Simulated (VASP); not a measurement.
# CaMg2F: single point with PBE

CaMg2F:

```
CELL_PARAMETERS angstrom
3.46783 0.00000 0.00000
-1.73392 3.00323 0.00000
0.00000 0.00000 17.15834
ATOMIC_POSITIONS crystal
Ca 0.00000 0.00000 0.25000
Ca 0.00000 0.00000 0.75000
Mg 0.33333 0.66667 0.08898
Mg 0.66667 0.33333 0.58898
Mg 0.33333 0.66667 0.41102
Mg 0.66667 0.33333 0.91102
F 0.00000 0.00000 0.00000
F 0.00000 0.00000 0.50000
```

The cell was built by a generator and needn't be a form met in nature.

The cell isn't the ideal one: species swapped into the LiNbS2 type (P6_3/mmc, No. 194).

```yaml
Program: VASP 6.6.1
Task: single point
Functional: PBE
Potentials_or_basis: VASP PAW PBE potentials, release 64 (Ca_sv, Mg, F)
Cutoff: 520 eV
k_mesh: 12 × 12 × 4
Occupations: gaussian, width 0.1 eV
Spin: no spin polarisation
```

```
Pressure               : -0.1 GPa
Largest force          : 0.006 eV/Å
Band gap on the k mesh : none (metal or under the smearing width)
```

Forces on the atoms (eV/Å):
```
Ca   0.000  0.000  0.000
Ca   0.000  0.000  0.000
Mg   0.000  0.000 -0.006
Mg   0.000  0.000 -0.006
Mg   0.000  0.000  0.006
Mg   0.000  0.000  0.006
F    0.000  0.000  0.000
F    0.000  0.000  0.000
```

Levels at points of the mesh, in eV from the Fermi level:
```csv
k point,band 17,band 18,band 19,band 20,band 21,band 22,band 23,band 24,band 25,band 26
"(0.00, 0.00, 0.00)",-5.16,-4.44,-4.36,-2.99,-2.09,-0.57,0.06,1.11,2.84,2.84
"(0.50, 0.00, 0.00)",-1.32,-1.10,-1.02,-0.97,-0.86,-0.69,-0.25,0.74,0.75,1.23
"(0.00, 0.00, 0.50)",-4.96,-4.96,-3.62,-3.62,-1.38,-1.38,0.72,0.72,2.84,2.84
"(0.50, 0.00, 0.50)",-1.19,-1.19,-1.05,-1.05,-0.77,-0.77,0.15,0.15,1.12,1.12
```

Wall time 18 min on 1 thread of Intel(R) Xeon(R) Platinum 8559C (Emerald Rapids) (shared host), peak memory 0.5 GiB.
